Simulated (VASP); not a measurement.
These are PBEsol GGA, VASP's PBE PAW potentials (set 64) (plane waves; VASP) values and carry that method's errors.

A VASP calculation is set up with these files.

### KPOINTS
```
k-points along high-symmetry lines
15
Line-mode
Reciprocal
  0.000000   0.000000   0.000000 ! GAMMA
  0.000000   0.500000   0.000000 ! X

  0.000000   0.500000   0.000000 ! X
  0.500000   0.500000   0.000000 ! M

  0.500000   0.500000   0.000000 ! M
  0.000000   0.000000   0.000000 ! GAMMA

  0.000000   0.000000   0.000000 ! GAMMA
  0.500000   0.500000   0.500000 ! R

  0.500000   0.500000   0.500000 ! R
  0.000000   0.500000   0.000000 ! X

  0.500000   0.500000   0.500000 ! R
  0.500000   0.500000   0.000000 ! M
```

INCAR:
```
# general
SYSTEM =RuSi
PREC   =Accurate
ENCUT  =400   # plane-wave cut-off (eV)
LREAL  =.False.   # projection in real space or not
LASPH  =.True.
ICHARG =11

# electronic loop
EDIFF  =1E-7   # SCF stop (eV)
NELM   =100   # most electronic steps
ALGO   =Normal   # blocked Davidson
LMAXMIX=4   # l cut-off of mixed one-centre charges

# smearing
ISMEAR =0   # Gaussian
SIGMA  =0.05

# functional
GGA    =PS   # PBEsol

# output
LWAVE  =.False.
LCHARG =.False.
LORBIT =11
```

POSCAR:
```
RuSi
1
    2.9082854372     0.0000000000     0.0000000000
    0.0000000000     2.9082854372    -0.0000000000
    0.0000000000     0.0000000000     2.9082854372
Ru Si
1 1
Direct
  0.0000000000   0.0000000000   0.0000000000
  0.5000000000   0.5000000000   0.5000000000
```

POTCAR, in this order: Ru_pv Si (PBE.64 set). Program: vasp_std. Read from the step before: CHGCAR.

What VASP printed:

OSZICAR:
```
       N       E                     dE             d eps       ncg     rms          rms(c)
DAV:   1     0.106719423490E+03    0.10672E+03   -0.91234E+03  2380   0.112E+03
DAV:   2    -0.137619983792E+02   -0.12048E+03   -0.11666E+03  2575   0.321E+02
DAV:   3    -0.157605676496E+02   -0.19986E+01   -0.19650E+01  2856   0.423E+01
DAV:   4    -0.157796787813E+02   -0.19111E-01   -0.19100E-01  2827   0.405E+00
DAV:   5    -0.157801850784E+02   -0.50630E-03   -0.50628E-03  3131   0.462E-01
DAV:   6    -0.157801963107E+02   -0.11232E-04   -0.11232E-04  3078   0.529E-02
DAV:   7    -0.157801964101E+02   -0.99416E-07   -0.99544E-07  2901   0.443E-03
   1 F= -.15780196E+02 E0= -.15777703E+02  d E =-.498760E-02
```

### OUTCAR
```
 val. band max:       14.1638399135   @ k =   0.5000   0.5000   0.2857

 cond. band min:      14.1806424201   @ k =   0.4643   0.5000   0.4643



 k-point     1 :       0.0000    0.0000    0.0000
  band No.  band energies     occupation
      1     -29.3276      2.00000
      2     -29.3276      2.00000
      3     -29.3276      2.00000
      4       0.1903      2.00000
      5       8.2519      2.00000
      6       8.2519      2.00000
      7      12.5855      2.00000
      8      12.5855      2.00000
      9      12.5855      2.00000
     10      16.1394      0.00000
     11      16.1394      0.00000
     12      16.1394      0.00000
     13      22.9483      0.00000

 k-point     2 :       0.0000    0.0357    0.0000
  band No.  band energies     occupation
      1     -29.3313      2.00000
      2     -29.3273      2.00000
      3     -29.3273      2.00000
      4       0.2156      2.00000
      5       8.2555      2.00000
      6       8.2624      2.00000
      7      12.5269      2.00000
      8      12.5269      2.00000
      9      12.5896      2.00000
     10      16.0399      0.00000
     11      16.2158      0.00000
     12      16.2158      0.00000
     13      22.8831      0.00000

 k-point     3 :       0.0000    0.0714    0.0000
  band No.  band energies     occupation
      1     -29.3423      2.00000
      2     -29.3263      2.00000
      3     -29.3263      2.00000
      4       0.2915      2.00000
      5       8.2631      2.00000
      6       8.2937      2.00000
      7      12.3659      2.00000
      8      12.3659      2.00000
      9      12.6017      2.00000
     10      15.7702      0.00000
     11      16.4305      0.00000
     12      16.4305      0.00000
     13      22.6893      0.00000

 k-point     4 :       0.0000    0.1071    0.0000
  band No.  band energies     occupation
      1     -29.3598      2.00000
      2     -29.3245      2.00000
      3     -29.3245      2.00000
      4       0.4170      2.00000
...
```

The density is held fixed in this step, so its total energy and stress have no physical meaning.

The structure was generated: RuSi was put into the CsCl type type (Pm-3m), which need not be its known phase. It was relaxed first, which changed the volume by -34 %.
